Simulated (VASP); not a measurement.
Consider the following.

```xyz
6
Lattice="4.9906 0.0000 0.0000 0.0000 4.9906 0.0000 0.0000 0.0000 4.9906" Properties=species:S:1:pos:R:3 pbc="T T T"
Ag     3.7430     1.2477     3.7430
Ag     1.2477     3.7430     3.7430
Ag     3.7430     3.7430     1.2477
Ag     1.2477     1.2477     1.2477
O      0.0000     4.9906     0.0000
O      2.4953     2.4953     2.4953
```

The numbers are results of vdW-DF2, VASP's PBE PAW potentials (set 64) (plane waves; VASP), not measurements. Numerical set-up: 520 eV cut-off, 6×6×6 Γ-centred mesh, first-order Methfessel-Paxton smearing of 0.10 eV, potentials Ag O.

### Question
Give the stress tensor in GPa (positive for a compressed cell).

### Answer

```
-1.71   0.00   0.00
 0.00  -1.71   0.00
 0.00   0.00  -1.71
```
The pressure is its mean diagonal, -1.71 GPa.

The compound is Ag2O in the cuprite structure. This cell is one point of a volume scan, at 1.03 of the reference volume.
